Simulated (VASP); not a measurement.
Level of theory: LDA (Ceperley-Alder, Perdew-Zunger), VASP's LDA PAW potentials (set 64) (plane waves; VASP).

Input for VASP

### POSCAR
```
V3Si
1.0
  4.4465371838   0.0000000000   0.0000000000
  0.0000000000   4.4465371838   0.0000000000
  0.0000000000   0.0000000000   4.4465371838
V Si
6 2
Cart
  1.1116342960   0.0000000000   2.2232685919
  2.2232685919   1.1116342960   0.0000000000
  2.2232685919   3.3349028879   0.0000000000
  3.3349028879   0.0000000000   2.2232685919
  0.0000000000   2.2232685919   3.3349028879
  0.0000000000   2.2232685919   1.1116342960
  2.2232685919   2.2232685919   2.2232685919
  0.0000000000   0.0000000000   0.0000000000
```

### INCAR
```
SYSTEM = V3Si
PREC = Accurate
ENCUT = 500
EDIFF = 1E-6
NELM = 100
ALGO = Normal
LREAL = .FALSE.
LASPH = .TRUE.
ISMEAR = 1
SIGMA = 0.1
LMAXMIX = 4
LWAVE = .FALSE.
LCHARG = .FALSE.
IBRION = 2
ISIF = 3
NSW = 40
EDIFFG = -0.02
PSTRESS = 300
```

**KPOINTS**
```
Automatic
0
Gamma
7 7 7
```

POTCAR, in this order: V_sv Si (LDA.64 set). Program: vasp_std.

Output of the run:

File OSZICAR:
```
       N       E                     dE             d eps       ncg     rms          rms(c)
DAV:   1     0.137136133562E+04    0.13714E+04   -0.48377E+04  2040   0.190E+03
DAV:   2     0.691019622448E+01   -0.13645E+04   -0.13433E+04  2040   0.658E+02
DAV:   3    -0.808563788865E+02   -0.87767E+02   -0.85680E+02  2576   0.180E+02
DAV:   4    -0.833624969611E+02   -0.25061E+01   -0.24834E+01  2584   0.294E+01
DAV:   5    -0.834027936317E+02   -0.40297E-01   -0.40168E-01  2480   0.365E+00    0.659E+01
DAV:   6    -0.751983532584E+02    0.82044E+01   -0.58598E+01  2342   0.480E+01    0.120E+01
DAV:   7    -0.749277289935E+02    0.27062E+00   -0.20903E+00  2368   0.995E+00    0.942E+00
DAV:   8    -0.748425164342E+02    0.85213E-01   -0.25824E-01  2420   0.195E+00    0.623E-01
DAV:   9    -0.748396509865E+02    0.28654E-02   -0.14117E-02  2565   0.522E-01    0.473E-01
DAV:  10    -0.748392168216E+02    0.43416E-03   -0.19040E-03  2428   0.320E-01    0.141E-01
DAV:  11    -0.748392113053E+02    0.55163E-05   -0.18256E-04  2565   0.686E-02    0.352E-02
DAV:  12    -0.748392098815E+02    0.14238E-05   -0.14870E-05  1954   0.181E-02    0.127E-02
DAV:  13    -0.748392099021E+02   -0.20626E-07   -0.21745E-06  1693   0.110E-02
   1 F= -.58377443E+02 E0= -.58375730E+02  d E =-.583774E+02
       N       E                     dE             d eps       ncg     rms          rms(c)
DAV:   1    -0.747996689714E+02    0.39541E-01   -0.32247E-01  2114   0.504E+00    0.152E+00
DAV:   2    -0.747867335020E+02    0.12935E-01   -0.92866E-02  2165   0.208E+00    0.282E-01
DAV:   3    -0.747862422309E+02    0.49127E-03   -0.19781E-03  2314   0.267E-01    0.136E-01
DAV:   4    -0.747860706847E+02    0.17155E-03   -0.11800E-03  2221   0.113E-01    0.332E-02
DAV:   5    -0.747860487641E+02    0.21921E-04   -0.10868E-04  2383   0.519E-02    0.327E-02
DAV:   6    -0.747860476161E+02    0.11479E-05   -0.81544E-06  1885   0.199E-02    0.645E-03
DAV:   7    -0.747860466470E+02    0.96913E-06   -0.67340E-06  1848   0.978E-03
   2 F= -.58377088E+02 E0= -.58375369E+02  d E =0.354772E-03
       N       E                     dE             d eps       ncg     rms          rms(c)
DAV:   1    -0.748292612597E+02   -0.43214E-01   -0.15276E-01  2108   0.347E+00    0.104E+00
DAV:   2    -0.748231369459E+02    0.61243E-02   -0.44456E-02  2150   0.143E+00    0.193E-01
DAV:   3    -0.748229000436E+02    0.23690E-03   -0.96251E-04  2278   0.185E-01    0.924E-02
DAV:   4    -0.748228187243E+02    0.81319E-04   -0.55600E-04  2186   0.776E-02    0.228E-02
DAV:   5    -0.748228084916E+02    0.10233E-04   -0.51570E-05  2348   0.360E-02    0.222E-02
DAV:   6    -0.748228079684E+02    0.52322E-06   -0.38687E-06  1787   0.139E-02
   3 F= -.58377537E+02 E0= -.58375822E+02  d E =-.947162E-04
```

OUTCAR:
```
------------------------ aborting loop because EDIFF is reached ----------------------------------------
  FORCE on cell =-STRESS in cart. coord.  units (eV):
  Direction    XX          YY          ZZ          XY          YZ          ZX
  --------------------------------------------------------------------------------------
  Total       16.4770366     16.4770366     16.4770366      0.0000000     -0.0000000     -0.0000000
  in kB      300.5794856    300.5794856    300.5794856      0.0000000     -0.0000000     -0.0000000
  external PRESSURE =       0.5794856 kB  Pullay stress =     300.0000000 kB
  volume of cell :       87.83
      direct lattice vectors                 reciprocal lattice vectors
     4.445051368  0.000000000 -0.000000000     0.224969279  0.000000000 -0.000000000
     0.000000000  4.445051368  0.000000000    -0.000000000  0.224969279  0.000000000
     0.000000000 -0.000000000  4.445051368     0.000000000 -0.000000000  0.224969279
  FREE ENERGIE OF THE ION-ELECTRON SYSTEM (eV)
  ---------------------------------------------------
  free  energy   TOTEN  =       -74.8228079684 eV

  energy  without entropy=      -74.8176630228  energy(sigma->0) =      -74.82109299
  enthalpy is  TOTEN    =       -58.3775373457 eV   P V=       16.4452706227

 reached required accuracy - stopping structural energy minimisation
```
(Selected blocks of OUTCAR.)

File CONTCAR:
```
V3Si
   1.00000000000000
     4.4450513675537513    0.0000000000000000   -0.0000000000000000
     0.0000000000000000    4.4450513675537513    0.0000000000000000
     0.0000000000000000   -0.0000000000000000    4.4450513675537513
  V               Si
     6     2
Direct
     0.2500000000000000    0.0000000000000000    0.5000000000000000
     0.5000000000000000    0.2500000000000000    0.0000000000000000
     0.5000000000000000    0.7500000000000000    0.0000000000000000
     0.7500000000000000    0.0000000000000000    0.5000000000000000
     0.0000000000000000    0.5000000000000000    0.7500000000000000
     0.0000000000000000    0.5000000000000000    0.2500000000000000
     0.5000000000000000    0.5000000000000000    0.5000000000000000
     0.0000000000000000    0.0000000000000000    0.0000000000000000
```

### OUTCAR
```
 val. band max:       12.4086398477   @ k =   0.0000   0.0000   0.0000

 cond. band min:      12.4313782236   @ k =   0.4286   0.4286   0.0000


 Fermi energy:        12.4185280134

 k-point     1 :       0.0000    0.0000    0.0000
  band No.  band energies     occupation
      1     -50.4354      2.00000
      2     -50.2701      2.00000
      3     -50.2701      2.00000
      4     -49.8811      2.00000
      5     -49.8811      2.00000
      6     -49.8811      2.00000
      7     -25.7967      2.00000
      8     -25.7967      2.00000
      9     -25.5818      2.00000
     10     -24.8320      2.00000
     11     -24.8320      2.00000
     12     -24.8320      2.00000
     13     -24.3197      2.00000
     14     -24.3197      2.00000
     15     -24.3197      2.00000
     16     -24.2782      2.00000
     17     -24.2782      2.00000
     18     -24.2782      2.00000
     19     -24.1549      2.00000
     20     -24.1549      2.00000
     21     -24.1549      2.00000
     22     -23.5086      2.00000
     23     -23.5086      2.00000
     24     -23.5086      2.00000
     25       1.9285      2.00000
     26       4.3462      2.00000
     27       8.3686      2.00000
     28       8.3686      2.00000
     29       8.3686      2.00000
     30       8.7876      2.00000
     31       8.7876      2.00000
     32       8.7876      2.00000
     33       9.5752      2.00000
     34       9.5752      2.00000
     35      10.3159      2.00000
     36      10.3241      2.00000
     37      10.3241      2.00000
     38      10.3241      2.00000
     39      11.1695      2.00000
     40      11.6556      2.00000
     41      11.6556      2.00000
     42      11.6556      2.00000
     43      12.4086      1.16646
     44      12.4086      1.16646
     45      14.8503      0.00000
     46      14.8503      0.00000
     47      14.8503      0.00000
     48      15.7456      0.00000
     49      15.7456      0.00000
     50      15.8689      0.00000
     51      15.8713      0.00000
...
```

The compound is V3Si in the A15 structure. This run relaxes it under an external pressure of 30 GPa. Symmetry was kept, so distortions that lower it aren't found. The run is not spin-polarised, so no magnetic state was tried.
